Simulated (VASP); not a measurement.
Calculation: LDA (Ceperley-Alder, Perdew-Zunger), VASP's LDA PAW potentials (set 64) (plane waves; VASP).

VASP input:

### POSCAR
```
ZrN
1
    0.0000000000     2.3316620000     2.3316620000
    2.3316620000     0.0000000000     2.3316620000
    2.3316620000     2.3316620000     0.0000000000
Zr N
1 1
Direct
  0.5000000000   0.5000000000   0.5000000000
  0.0000000000   0.0000000000   0.0000000000
```

INCAR:
```
SYSTEM = ZrN
PREC = Accurate; ENCUT = 560; LREAL = .FALSE.
LASPH = .TRUE.
EDIFF = 1E-09; NELM = 100; ALGO = Normal
LMAXMIX = 4
ISMEAR = 0; SIGMA = 0.05
IBRION = 2; NSW = 50; ISIF = 3
EDIFFG = -0.005
LWAVE = .FALSE.; LCHARG = .FALSE.
```

**KPOINTS**
```
Automatic mesh
0
Gamma
11 11 11
0.5 0.5 0.5
```

POTCAR, in this order: Zr_sv N (LDA.64 set). Program: vasp_std.

The resulting files:

### OUTCAR
```
 ion  position               nearest neighbor table
   1  0.500  0.500  0.500-   2 2.33   2 2.33   2 2.33   2 2.33   2 2.33   2 2.33
   2  0.000  0.000  0.000-   1 2.33   1 2.33   1 2.33   1 2.33   1 2.33   1 2.33
  LATTYP: Found a face centered cubic cell.
 ALAT       =     4.6633240000
 Subroutine PRICEL returns:
 Original cell was already a primitive cell.
 Subroutine GETGRP returns: Found 48 space group operations
The static configuration has the point symmetry O_h .
The dynamic configuration has the point symmetry O_h .
 Subroutine INISYM returns: Found 48 space group operations
 Subroutine IBZKPT returns following result:
 Found    146 irreducible k-points:

 Following reciprocal coordinates:
            Coordinates               Weight
  0.045455  0.045455  0.045455      8.000000
  0.136364  0.045455  0.045455     24.000000
  0.227273  0.045455  0.045455     24.000000
  0.318182  0.045455  0.045455     24.000000
  0.409091  0.045455  0.045455     24.000000
  0.500000  0.045455  0.045455     24.000000
 -0.409091  0.045455  0.045455     24.000000
 -0.318182  0.045455  0.045455     24.000000
 -0.227273  0.045455  0.045455     24.000000
 -0.136364  0.045455  0.045455     24.000000
 -0.045455  0.045455  0.045455     24.000000
  0.136364  0.136364  0.045455     24.000000
  0.227273  0.136364  0.045455     48.000000
  0.318182  0.136364  0.045455     48.000000
  0.409091  0.136364  0.045455     48.000000
  0.500000  0.136364  0.045455     48.000000
 -0.409091  0.136364  0.045455     48.000000
 -0.318182  0.136364  0.045455     48.000000
 -0.227273  0.136364  0.045455     48.000000
 -0.136364  0.136364  0.045455     48.000000
 -0.045455  0.136364  0.045455     48.000000
  0.227273  0.227273  0.045455     24.000000
  0.318182  0.227273  0.045455     48.000000
  0.409091  0.227273  0.045455     48.000000
  0.500000  0.227273  0.045455     48.000000
 -0.409091  0.227273  0.045455     48.000000
 -0.318182  0.227273  0.045455     48.000000
 -0.227273  0.227273  0.045455     48.000000
 -0.136364  0.227273  0.045455     48.000000
 -0.045455  0.227273  0.045455     48.000000
  0.318182  0.318182  0.045455     24.000000
  0.409091  0.318182  0.045455     48.000000
  0.500000  0.318182  0.045455     48.000000
 -0.409091  0.318182  0.045455     48.000000
 -0.318182  0.318182  0.045455     48.000000
 -0.227273  0.318182  0.045455     48.000000
 -0.136364  0.318182  0.045455     48.000000
 -0.045455  0.318182  0.045455     48.000000
  0.409091  0.409091  0.045455     24.000000
  0.500000  0.409091  0.045455     48.000000
   k-points           NKPTS =    146   k-points in BZ     NKDIM =    146   number of bands    NBANDS=     12
   number of dos      NEDOS =    301   number of ions     NIONS =      2
   total plane-waves  NPLWV =  21952
   dimension x,y,z NGX =    28 NGY =   28 NGZ =   28
   dimension x,y,z NGXF=    56 NGYF=   56 NGZF=   56
   ions per type =               1   1
   PREC   = accura    normal or accurate (medium, high low for compatibility)
   ISTART =      0    job   : 0-new  1-cont  2-samecut
   ICHARG =      2    charge: 1-file 2-atom 10-const
   ISPIN  =      1    spin polarized calculation?
   LNONCOLLINEAR =      F non collinear calculations
   LSORBIT =      F    spin-orbit coupling
   INIWAV =      1    electr: 0-lowe 1-rand  2-diag
   ENCUT  =  560.0 eV  41.16 Ry    6.42 a.u.   6.36  6.36  6.36*2*pi/ulx,y,z
   NELM   =    100;   NELMIN=  2; NELMDL= -5     # of ELM steps
   EDIFF  = 0.1E-08   stopping-criterion for ELM
   LREAL  =      F    real-space projection
   NLSPLINE    = F    spline interpolate recip. space projectors
   LMAXMIX     =    4 max onsite mixed and CHGCAR
...
```

File OSZICAR:
```
...
DAV:   1     0.120022780711E+03    0.12002E+03   -0.95838E+03  3504   0.147E+03
DAV:   2    -0.175512563091E+02   -0.13757E+03   -0.13090E+03  4128   0.365E+02
DAV:   3    -0.255749372926E+02   -0.80237E+01   -0.78936E+01  6252   0.793E+01
DAV:   4    -0.257258725878E+02   -0.15094E+00   -0.15088E+00  4140   0.822E+00
DAV:   5    -0.257279165178E+02   -0.20439E-02   -0.20434E-02  5092   0.860E-01    0.202E+01
DAV:   6    -0.224750980832E+02    0.32528E+01   -0.18591E+01  4196   0.328E+01    0.875E+00
DAV:   7    -0.223155780144E+02    0.15952E+00   -0.13377E+00  4492   0.899E+00    0.577E+00
DAV:   8    -0.222802894741E+02    0.35289E-01   -0.25038E-01  4056   0.426E+00    0.839E-01
DAV:   9    -0.222751074279E+02    0.51820E-02   -0.57989E-02  4504   0.159E+00    0.421E-01
DAV:  10    -0.222744070844E+02    0.70034E-03   -0.54328E-03  3992   0.762E-01    0.188E-01
DAV:  11    -0.222743780152E+02    0.29069E-04   -0.30050E-04  4052   0.199E-01    0.311E-02
DAV:  12    -0.222743751762E+02    0.28390E-05   -0.12572E-05  4936   0.317E-02    0.591E-03
DAV:  13    -0.222743750670E+02    0.10925E-06   -0.52491E-07  4044   0.786E-03    0.112E-03
DAV:  14    -0.222743750666E+02    0.39540E-09   -0.42925E-08  4532   0.156E-03    0.261E-04
DAV:  15    -0.222743750670E+02   -0.44815E-09   -0.15932E-09  3280   0.426E-04
   1 F= -.22274375E+02 E0= -.22274070E+02  d E =-.222744E+02
       N       E                     dE             d eps       ncg     rms          rms(c)
DAV:   1    -0.283900552950E+02   -0.61157E+01   -0.22462E+02  3512   0.178E+02    0.415E+01
DAV:   2    -0.226105973648E+02    0.57795E+01   -0.92392E+00  3516   0.388E+01    0.113E+01
DAV:   3    -0.216438449125E+02    0.96675E+00   -0.68329E+00  4972   0.256E+01    0.611E+00
DAV:   4    -0.217623131109E+02   -0.11847E+00   -0.16809E-01  4216   0.432E+00    0.293E+00
DAV:   5    -0.218394868843E+02   -0.77174E-01   -0.14569E-01  4920   0.235E+00    0.657E-01
DAV:   6    -0.218517000703E+02   -0.12213E-01   -0.24064E-02  5668   0.120E+00    0.259E-01
DAV:   7    -0.218519753705E+02   -0.27530E-03   -0.10794E-03  4016   0.428E-01    0.353E-02
DAV:   8    -0.218519689897E+02    0.63808E-05   -0.37169E-05  5312   0.594E-02    0.160E-02
DAV:   9    -0.218519693803E+02   -0.39059E-06   -0.26911E-06  5592   0.141E-02    0.958E-03
DAV:  10    -0.218519688755E+02    0.50476E-06   -0.15251E-06  4772   0.119E-02    0.840E-04
DAV:  11    -0.218519688810E+02   -0.54833E-08   -0.66980E-08  4028   0.267E-03    0.312E-04
DAV:  12    -0.218519688802E+02    0.76170E-09   -0.29989E-09  4068   0.449E-04
   2 F= -.21851969E+02 E0= -.21851716E+02  d E =0.422406E+00
       N       E                     dE             d eps       ncg     rms          rms(c)
DAV:   1    -0.245449367976E+02   -0.26930E+01   -0.87931E+01  3560   0.120E+02    0.215E+01
DAV:   2    -0.229476662605E+02    0.15973E+01   -0.69867E+00  4472   0.296E+01    0.865E+00
DAV:   3    -0.223502315920E+02    0.59743E+00   -0.36281E+00  5104   0.185E+01    0.327E+00
DAV:   4    -0.223761903416E+02   -0.25959E-01   -0.84213E-02  4160   0.371E+00    0.152E+00
DAV:   5    -0.224044983417E+02   -0.28308E-01   -0.10909E-02  5580   0.908E-01    0.841E-01
DAV:   6    -0.224224247681E+02   -0.17926E-01   -0.24218E-02  5752   0.105E+00    0.107E-01
DAV:   7    -0.224225008002E+02   -0.76032E-04   -0.13992E-04  4036   0.133E-01    0.709E-02
DAV:   8    -0.224225591087E+02   -0.58308E-04   -0.45659E-05  5260   0.907E-02    0.723E-03
DAV:   9    -0.224225614936E+02   -0.23849E-05   -0.27157E-06  4556   0.196E-02    0.358E-03
DAV:  10    -0.224225613038E+02    0.18977E-06   -0.48513E-07  4884   0.450E-03    0.101E-03
DAV:  11    -0.224225612824E+02    0.21489E-07   -0.50714E-08  4824   0.190E-03    0.124E-04
DAV:  12    -0.224225612829E+02   -0.57162E-09   -0.30033E-09  4180   0.374E-04
   3 F= -.22422561E+02 E0= -.22422286E+02  d E =-.148186E+00
       N       E                     dE             d eps       ncg     rms          rms(c)
DAV:   1    -0.224242380971E+02   -0.16768E-02   -0.46010E-02  3532   0.261E+00    0.501E-01
DAV:   2    -0.224231156541E+02    0.11224E-02   -0.27597E-03  3564   0.659E-01    0.151E-01
DAV:   3    -0.224228928576E+02    0.22280E-03   -0.14704E-03  5116   0.361E-01    0.712E-02
DAV:   4    -0.224229117235E+02   -0.18866E-04   -0.25283E-05  4272   0.630E-02    0.388E-02
DAV:   5    -0.224229303411E+02   -0.18618E-04   -0.14333E-05  5620   0.238E-02    0.170E-02
DAV:   6    -0.224229366205E+02   -0.62794E-05   -0.10154E-05  5756   0.218E-02    0.229E-03
DAV:   7    -0.224229366168E+02    0.37471E-08   -0.79321E-08  4012   0.326E-03    0.114E-03
DAV:   8    -0.224229366260E+02   -0.91959E-08   -0.20076E-08  4448   0.185E-03    0.167E-04
DAV:   9    -0.224229366265E+02   -0.56525E-09   -0.44740E-10  2328   0.275E-04
   4 F= -.22422937E+02 E0= -.22422662E+02  d E =-.148562E+00
       N       E                     dE             d eps       ncg     rms          rms(c)
DAV:   1    -0.224232529503E+02   -0.31632E-03   -0.11407E-02  3532   0.130E+00    0.250E-01
DAV:   2    -0.224229754889E+02    0.27746E-03   -0.68624E-04  3564   0.329E-01    0.757E-02
DAV:   3    -0.224229200478E+02    0.55441E-04   -0.36384E-04  5116   0.180E-01    0.355E-02
DAV:   4    -0.224229247240E+02   -0.46761E-05   -0.62459E-06  4276   0.313E-02    0.193E-02
DAV:   5    -0.224229293355E+02   -0.46116E-05   -0.35559E-06  5620   0.118E-02    0.849E-03
DAV:   6    -0.224229308942E+02   -0.15587E-05   -0.25131E-06  5764   0.108E-02    0.114E-03
DAV:   7    -0.224229308925E+02    0.17076E-08   -0.19482E-08  4008   0.163E-03    0.568E-04
DAV:   8    -0.224229308939E+02   -0.13920E-08   -0.49399E-09  4284   0.921E-04    0.825E-05
DAV:   9    -0.224229308953E+02   -0.13456E-08   -0.11257E-10  1980   0.138E-04    0.664E-05
DAV:  10    -0.224229308948E+02    0.50932E-09   -0.84531E-11  1768   0.114E-04
   5 F= -.22422931E+02 E0= -.22422657E+02  d E =-.148556E+00
       N       E                     dE             d eps       ncg     rms          rms(c)
DAV:   1    -0.224235360531E+02   -0.60516E-03   -0.22496E-02  3532   0.183E+00    0.350E-01
DAV:   2    -0.224229912511E+02    0.54480E-03   -0.13648E-03  3564   0.463E-01    0.106E-01
DAV:   3    -0.224228811104E+02    0.11014E-03   -0.71538E-04  5120   0.253E-01    0.496E-02
DAV:   4    -0.224228902432E+02   -0.91328E-05   -0.12240E-05  4276   0.440E-02    0.270E-02
DAV:   5    -0.224228992782E+02   -0.90349E-05   -0.69052E-06  5620   0.165E-02    0.120E-02
DAV:   6    -0.224229023770E+02   -0.30988E-05   -0.49844E-06  5764   0.152E-02    0.162E-03
DAV:   7    -0.224229023757E+02    0.12465E-08   -0.38458E-08  4012   0.229E-03    0.796E-04
DAV:   8    -0.224229023801E+02   -0.44058E-08   -0.96964E-09  4416   0.129E-03    0.114E-04
DAV:   9    -0.224229023792E+02    0.91450E-09   -0.21193E-10  2112   0.191E-04
   6 F= -.22422902E+02 E0= -.22422628E+02  d E =0.285155E-04
       N       E                     dE             d eps       ncg     rms          rms(c)
DAV:   1    -0.224231880614E+02   -0.28568E-03   -0.84341E-03  3532   0.112E+00    0.215E-01
DAV:   2    -0.224229829410E+02    0.20512E-03   -0.50773E-04  3564   0.283E-01    0.650E-02
DAV:   3    -0.224229419508E+02    0.40990E-04   -0.26897E-04  5120   0.155E-01    0.305E-02
DAV:   4    -0.224229453999E+02   -0.34491E-05   -0.46225E-06  4268   0.270E-02    0.166E-02
DAV:   5    -0.224229488055E+02   -0.34056E-05   -0.26208E-06  5628   0.102E-02    0.730E-03
DAV:   6    -0.224229499590E+02   -0.11535E-05   -0.18609E-06  5764   0.931E-03    0.984E-04
DAV:   7    -0.224229499578E+02    0.12199E-08   -0.14433E-08  4008   0.140E-03    0.489E-04
DAV:   8    -0.224229499594E+02   -0.16776E-08   -0.36581E-09  4136   0.792E-04    0.707E-05
DAV:   9    -0.224229499611E+02   -0.16191E-08   -0.83615E-11  1952   0.119E-04    0.571E-05
DAV:  10    -0.224229499603E+02    0.72123E-09   -0.62637E-11  1768   0.978E-05
   7 F= -.22422950E+02 E0= -.22422676E+02  d E =-.190656E-04
```

### OUTCAR
```
------------------------ aborting loop because EDIFF is reached ----------------------------------------
  FORCE on cell =-STRESS in cart. coord.  units (eV):
  Direction    XX          YY          ZZ          XY          YZ          ZX
  --------------------------------------------------------------------------------------
  Total       -0.0001909     -0.0001909     -0.0001909      0.0000000      0.0000000     -0.0000000
  in kB       -0.0131755     -0.0131755     -0.0131755      0.0000000      0.0000000     -0.0000000
  external PRESSURE =      -0.0131755 kB  Pullay stress =       0.0000000 kB
  volume of cell :       23.21
      direct lattice vectors                 reciprocal lattice vectors
     0.000000000  2.264147751  2.264147751    -0.220833645  0.220833645  0.220833645
     2.264147751 -0.000000000  2.264147751     0.220833645 -0.220833645  0.220833645
     2.264147751  2.264147751  0.000000000     0.220833645  0.220833645 -0.220833645
  FREE ENERGIE OF THE ION-ELECTRON SYSTEM (eV)
  ---------------------------------------------------
  free  energy   TOTEN  =       -22.4229499603 eV

  energy  without entropy=      -22.4224010773  energy(sigma->0) =      -22.42267552

 reached required accuracy - stopping structural energy minimisation
```
(Selected blocks of OUTCAR.)

### CONTCAR
```
ZrN
   1.00000000000000
     0.0000000000000000    2.2641477509389056    2.2641477509389056
     2.2641477509389056   -0.0000000000000000    2.2641477509389056
     2.2641477509389056    2.2641477509389056    0.0000000000000000
  Zr              N
     1     1
Direct
     0.5000000000000000    0.5000000000000000    0.5000000000000000
     0.0000000000000000    0.0000000000000000    0.0000000000000000
```

Energy and stress use the plane-wave basis of the starting cell.

The structure comes from a computed database's ZrN entry; how it stands against other phases isn't given here. This run relaxes it. Symmetry was kept, so distortions that lower it aren't found. The run is one of a series of settings (EDIFF = 1E-09, EDIFFG = -0.005, ENCUT = 560, IBRION = 2, ISIF = 3, NSW = 50, KPOINTS 11×11×11 Γ-centred mesh shifted by (0.5, 0.5, 0.5) against the base run), some of them coarse on purpose. The electron count is odd and the run is not spin-polarised, which forces a metal.
